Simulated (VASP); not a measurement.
A 71-atom supercell of SiC (4h) holds Si vacancy in charge state +2. It is relaxed twice: without spin polarisation (closed shell, 0 μB), and spin-polarised with the total moment held at 2 μB. An open-shell state with 0 μB was not tried. These are PBE GGA, VASP's PBE PAW potentials (set 64) (plane waves; VASP) values and carry that method's errors. Numerical set-up: PREC = Normal, LREAL = Auto, ISYM = 0, NELECT = 282.0, EDIFF = 1E-5, 400 eV cut-off, 1×1×1 Γ-centred mesh, Gaussian smearing of 0.050 eV, potentials Si C.

The cell is charged, with a uniform compensating background. The supercell is sampled at Γ alone, which is coarse: total energies, pressure and levels can be off, energies of defects by several tenths of an eV.

### Question
Which spin state lies lower, and by how much?

### Answer
The closed-shell state with 0 μB lies lower, by 0.31 eV in this cell at Γ alone.

The cell is a supercell with a defect, built from SiC (4h).
